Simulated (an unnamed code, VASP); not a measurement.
# Cross-check of GePt between VASP and the unnamed code, part 2 of 2

Wanted: the spread between two codes on one cell, functional and k mesh. The cell is generated by rule, not measured, and may not be a known phase. The cell is taken from a series of runs on this material, whose earlier steps may have relaxed, scaled, displaced or heated it; both programs get it as it stands.

VASP 6.6.1 and the unnamed code.

So far. Step 5 (VASP: single point, r2SCAN, pair 2): The run ends at a pressure of 0.00 GPa. Step 6 (unnamed code: single point, r2SCAN, pair 2): The run ends at a pressure of -0.11 GPa.

### 8. VASP: single point, r2SCAN, pair 3

Level of this step: r2SCAN; plane waves and PAW (Pt, Ge_d); invented cell (VASP).

With cell and atoms fixed, the geometry can't cause a difference; cores, projectors, grids and the points listed under the comparison can.

Input file INCAR:

```
SYSTEM = GePt
PREC = Accurate
ENCUT = 550
EDIFF = 1E-06
NELM = 120
ISMEAR = 1
SIGMA = 0.2
LREAL = .FALSE.
ALGO = Normal
METAGGA = R2SCAN
LASPH = .TRUE.
NBANDS = 30
LORBIT = 11
LWAVE = .FALSE.
LCHARG = .FALSE.
ISIF = 2
GGA_COMPAT = .FALSE.
LMIXTAU = .TRUE.
KPAR = 2
```

Input file POSCAR:

```
GePt
1.0
   -3.1569466852      0.0000000000      0.0000000000
    0.0000000000     -3.1569466852     -3.1569466852
    0.0000000000     -3.1569466852      3.1569466852
Pt Ge
2 2
Direct
    0.0126704705      0.5000000000      0.5000000000
    0.9873295295      0.0000000000      0.0000000000
    0.5000000000      0.0000000000      0.5000000000
    0.5000000000      0.5000000000      0.0000000000
```

Input file KPOINTS:

```
Automatic mesh
0
Gamma
14 10 10
0 0 0
```

Potentials, in the order of the species: Pt and Ge_d (PBE family, release 64).

Command:

```bash
$ mpirun -np 2 vasp_std
```

Numbers of over 12 decimals in the logs are rounded to 6 here.

What it wrote:

```text
[... set-up lines as in an earlier step ...]
 entering main loop
       N       E                     dE             d eps       ncg     rms          rms(c)
DAV:   1     0.357085550223E+03    0.35709E+03   -0.24361E+04 12970   0.430E+03
DAV:   2    -0.697767256349E+02   -0.42686E+03   -0.40659E+03 10164   0.933E+02
DAV:   3    -0.137185453775E+03   -0.67409E+02   -0.64433E+02 11260   0.192E+02
DAV:   4    -0.140261625680E+03   -0.30762E+01   -0.30371E+01 11736   0.457E+01
[...]
DAV:  16    -0.130864958459E+03    0.17632E-05   -0.72574E-06  9254   0.188E-02    0.374E-03
DAV:  17    -0.130864962060E+03   -0.36011E-05   -0.36721E-06  8988   0.128E-02    0.543E-04
DAV:  18    -0.130864962123E+03   -0.62466E-07   -0.12925E-07  5268   0.305E-03
   1 F= -.13086496E+03 E0= -.13086519E+03  d E =0.669550E-03
```

OUTCAR, selected parts (step 8):

```text
  Total       -0.0401517      0.0537005      0.0537005      0.0000000      0.0000000     -0.0000000
  in kB       -1.0223095      1.3672802      1.3672802      0.0000000      0.0000000     -0.0000000
  external PRESSURE =       0.5707503 kB  Pullay stress =       0.0000000 kB

 POSITION                                       TOTAL-FORCE (eV/Angst)
 -----------------------------------------------------------------------------------
     -0.04000     -3.15695      0.00000        -0.030929      0.000000      0.000000
     -3.11695      0.00000      0.00000         0.030929     -0.000000     -0.000000
     -1.57847     -1.57847      1.57847        -0.000000     -0.000000     -0.000000
     -1.57847     -1.57847     -1.57847        -0.000000     -0.000000     -0.000000
 -----------------------------------------------------------------------------------
    total drift:                               -0.000000      0.000000     -0.000000

  FREE ENERGIE OF THE ION-ELECTRON SYSTEM (eV)
  ---------------------------------------------------
  free  energy   TOTEN  =      -130.8649621229 eV

  energy  without entropy=     -130.8656316730  energy(sigma->0) =     -130.86518531

[... 2 parts as in an earlier step ...]

[... 1 further part left out ...]
[key lines of the parts left out:]
E-fermi :   9.8306
```

The run ends at a pressure of 0.06 GPa, with forces up to 0.031 eV/Å.

### 9. The unnamed code: single point, r2SCAN, pair 3

The same cell, functional, mesh and smearing now go to the unnamed code, which takes its cutoff from its data sets.

The cell is taken from a series of runs on this material, whose earlier steps may have relaxed, scaled, displaced or heated it; both programs get it as it stands.

Input file input.yaml:

```yaml
crystal:
  lattice:
    - [-3.1569466852, 0.0, 0.0]
    - [0.0, -3.1569466852, -3.1569466852]
    - [0.0, -3.1569466852, 3.1569466852]
  atoms:
    - { symbol: Pt, position: [0.0126704705, 0.5, 0.5] }
    - { symbol: Pt, position: [-0.0126704705, 0.0, 0.0] }
    - { symbol: Ge, position: [0.5, 0.0, 0.5] }
    - { symbol: Ge, position: [0.5, 0.5, 0.0] }
kpoints:
  mp_grid: { grid: [14, 10, 10] }
hamiltonian:
  xc: r2scan
scf:
  occupations: { method: methfessel_paxton, width: 0.2 }
output:
  forces: true
  stress: true
  eigenvalues: true
```

Command:

```bash
$ dft run input.yaml --threads 4 --pin off --max-ram 7168MiB --backend cpu --events-out ev --progress --plain --runs-dir out
```

What it wrote:

```text
[...]
Crystal: 4 atoms, lattice volume = 62.926 Å³
Basis set: ecut = 500 eV, 1583 PW (Γ), exchange–correlation on 96×144×144 points (64 copies of the dense FFT grid, shifted against one another)
Bands: 39, of which v1, the nominal top of the filled ones, is band 32 counted from 1 (31 counted from 0)
Symmetry: 16 space group operations
[...]
k-points: 168 of 1400
[...]
k-point 0: bands = [... 28 lower, 15.7276, 15.7276, 16.7709, 18.3337, 19.2743, 20.0658, 20.0658, 20.1628, ... 3 higher]
  k-point 1: bands = [... 28 lower, 15.6251, 15.7000, 16.8415, 18.4769, 19.5803, 19.7020, 19.9526, 20.3639, ... 3 higher]
  k-point 2: bands = [... 28 lower, 15.3853, 15.6239, 17.0426, 18.5704, 19.1169, 19.6430, 20.6224, 20.9339, ... 3 higher]
  k-point 167: bands = [... 28 lower, 14.8066, 14.8066, 16.7778, 16.7778, 18.3253, 18.3253, 19.3604, 19.3604, ... 3 higher]
[key lines of the parts left out:]
SCF converged after 7 iterations
Free energy (F): -33679.471477 eV
Fermi energy:    18.233752 eV
P = ⅓ Tr σ = -0.0284 GPa (-0.284 kbar)
```

Elapsed: 21 s, on 4 threads of Arm Neoverse N1, shared host; peak memory 0.74 GiB.

The run ends at a pressure of -0.03 GPa, with forces up to 0.031 eV/Å.

### 10. Comparison

What differs besides the data sets and the points named for the pairs above, as far as they apply: the data sets hold 64 valence electrons in the unnamed code (on its default PAW (the set named soft_2) files) and 48 in VASP. Total energies have different zeros and are not compared.

The two programs side by side:

| quantity | unnamed code | VASP | difference |
| --- | --- | --- | --- |
| pressure (GPa) | -0.03 | 0.06 | -0.09 |

### 11. Outcome

* difference in pressure (single point, r2SCAN, pair 1): -0.063 GPa
* difference in pressure (single point, r2SCAN, pair 2): -0.11 GPa
* difference in pressure (single point, r2SCAN, pair 3): -0.085 GPa

The difference in pressure is -0.11 GPa (single point, r2SCAN, pair 2), within the 1 GPa picked in this series as the mark of a large difference. The data sets hold unlike numbers of valence electrons (32 in the unnamed code and 24 in VASP and 64 in the unnamed code and 48 in VASP), so part of the differences may come from the potentials. 1 further pair of this series is not shown here. Such differences can come from data sets, numerical settings and the points named under the comparisons, not from the functional's error against experiment.

[Lines on the potential files, build, host, timing and source positions are cut from VASP's logs without a mark.]

[Logs are printed without paths, hosts, clocks, repeated set-up lines and the standing remarks that a program may print on its own settings, such as how far it seeks lower states.]

[Hosts, paths, dates, database ids (printed as entryN), source tags and the programs' standing remarks are cut or masked in the printed files.]

[VASP runs that did not converge can be left out without a line of their own.]
